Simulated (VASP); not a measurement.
Given:

```xyz
5
Lattice="4.4748 0.0000 0.0000 0.0000 4.4748 0.0000 0.0000 0.0000 4.4748" Properties=species:S:1:pos:R:3 pbc="T T T"
Cs     0.0000     0.0000     0.0000
Cd     2.2374     2.2374     2.2374
F      0.0000     2.2374     2.2374
F      2.2374     0.0000     2.2374
F      2.2374     2.2374     0.0000
```

Calculation: PBEsol GGA, VASP's PBE PAW potentials (set 64) (plane waves; VASP). Numerical set-up: 520 eV cut-off, 5×5×5 Γ-centred mesh, Gaussian smearing of 0.010 eV, potentials Cs_sv Cd F.

Q: Give the electronic dielectric tensor ε∞ (DFPT, local fields included).

A: 
```
2.68  0.00  0.00
0.00  2.68  0.00
0.00  0.00  2.68
```

Q: Give the Born effective charges.

A: 
```csv
atom,Z*xx,Z*yy,Z*zz,mean
Cs1,1.35,1.35,1.35,1.35
Cd2,2.44,2.44,2.44,2.44
F3,-1.72,-1.03,-1.03,-1.26
F4,-1.03,-1.72,-1.03,-1.26
F5,-1.03,-1.03,-1.72,-1.26
```

The structure comes from a computed database's CsCdF3 entry (Pm-3m); how it stands against other phases isn't given here. It was relaxed first.
